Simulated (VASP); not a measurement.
OSZICAR of a VASP run on EuO (rock salt):

OSZICAR:
```
       N       E                     dE             d eps       ncg     rms          rms(c)
DAV:   1    -0.161673060547E+02   -0.16167E+02   -0.35967E-01   914   0.708E+00    0.746E-01
DAV:   2    -0.161683945668E+02   -0.10885E-02   -0.60194E-03   979   0.828E-01    0.427E-01
DAV:   3    -0.161678820701E+02    0.51250E-03   -0.10015E-03   819   0.344E-01    0.230E-01
DAV:   4    -0.161676311426E+02    0.25093E-03   -0.17726E-04  1032   0.203E-01    0.156E-01
DAV:   5    -0.161675722476E+02    0.58895E-04   -0.65404E-05  1027   0.103E-01    0.106E-01
DAV:   6    -0.161675533717E+02    0.18876E-04   -0.12438E-05   995   0.457E-02    0.630E-02
DAV:   7    -0.161675476698E+02    0.57020E-05   -0.45659E-06   762   0.257E-02    0.365E-02
DAV:   8    -0.161675458208E+02    0.18490E-05   -0.65197E-07   448   0.146E-02    0.215E-02
DAV:   9    -0.161675452740E+02    0.54682E-06   -0.72194E-07   373   0.135E-02
   1 F= -.16167545E+02 E0= -.16167545E+02  d E =-.556364E-19
```

Q: Which electronic solver shows in the log?

A: It is blocked Davidson (ALGO = Normal, or the opening steps of other solvers). The INCAR had ALGO = Normal.

Q: Can the final energy be trusted as converged?

A: The calculation finished and met its thresholds. It stopped with EDIFF = 1E-6, NELM = 60 (HSEsol screened hybrid, plane waves, VASP's PBE PAW potentials (set 64)). The 4f electrons are frozen in the core of the lanthanide potential, so 4f levels, which can set the real gap, and their magnetism are missing.

The compound is EuO in the rock salt structure. This cell is one point of a volume scan, at 0.97 of the reference volume. The cell's shape comes from a PBE relaxation.
